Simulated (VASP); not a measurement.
A convergence study with VASP on TiN (rock salt): one setting is varied, all else stays as given below, so the limit is that of these other settings. Each run relaxes cell and ions; the cell shown is the tightest run's result. The basis is that of the starting cell, so low cut-offs carry a Pulay error.

```yaml
crystal:
  lattice:
    - [0.00000, 2.12465, 2.12465]
    - [2.12465, 0.00000, 2.12465]
    - [2.12465, 2.12465, 0.00000]
  atoms:
    - { symbol: Ti, position: [0.00000, 0.00000, 0.00000] }
    - { symbol: N, position: [0.50000, 0.50000, 0.50000] }
```

These are PBE GGA, VASP's PBE PAW potentials (set 64) (plane waves; VASP) values and carry that method's errors. The tightest run used: 800 eV cut-off, 13×13×13 Γ-centred mesh, first-order Methfessel-Paxton smearing of 0.10 eV, potentials Ti_sv N.

The reference is ENCUT = 800, which took about 2 core-minutes. Times come from single runs on busy shared machines, so they are rough: good to a factor of about 2.

Question: Of the settings ENCUT = 250; ENCUT = 300; ENCUT = 350; ENCUT = 400; ENCUT = 450; ENCUT = 500; ENCUT = 550; ENCUT = 600; ENCUT = 650; ENCUT = 700; ENCUT = 750; ENCUT = 800, which is the lowest that keeps the difference from the reference in relaxed volume (Å³/atom) within 0.1 from there on, and what does it cost?

Answer: ENCUT = 450; its cost over the reference is within a factor of 2.
```json
[
 {"setting": "ENCUT = 250", "difference in relaxed volume (Å³/atom)": "1.062", "cost over the reference": "within a factor of 2"},
 {"setting": "ENCUT = 300", "difference in relaxed volume (Å³/atom)": "0.609", "cost over the reference": "within a factor of 2"},
 {"setting": "ENCUT = 350", "difference in relaxed volume (Å³/atom)": "0.321", "cost over the reference": "within a factor of 2"},
 {"setting": "ENCUT = 400", "difference in relaxed volume (Å³/atom)": "0.145", "cost over the reference": "about 1/2"},
 {"setting": "ENCUT = 450", "difference in relaxed volume (Å³/atom)": "0.042", "cost over the reference": "within a factor of 2"},
 {"setting": "ENCUT = 500", "difference in relaxed volume (Å³/atom)": "0.001", "cost over the reference": "within a factor of 2"},
 {"setting": "ENCUT = 550", "difference in relaxed volume (Å³/atom)": "0.002", "cost over the reference": "within a factor of 2"},
 {"setting": "ENCUT = 600", "difference in relaxed volume (Å³/atom)": "0.006", "cost over the reference": "within a factor of 2"},
 {"setting": "ENCUT = 650", "difference in relaxed volume (Å³/atom)": "0.008", "cost over the reference": "within a factor of 2"},
 {"setting": "ENCUT = 700", "difference in relaxed volume (Å³/atom)": "0.006", "cost over the reference": "within a factor of 2"},
 {"setting": "ENCUT = 750", "difference in relaxed volume (Å³/atom)": "0.003", "cost over the reference": "within a factor of 2"},
 {"setting": "ENCUT = 800", "difference in relaxed volume (Å³/atom)": "0.000", "cost over the reference": "reference"}
]
```

Left out are rungs that failed or repeat a setting and relaxations that didn't move; long series are thinned to 24 rows.

The compound is TiN in the rock salt structure. The electron count is odd and the run is not spin-polarised, which forces a metal.
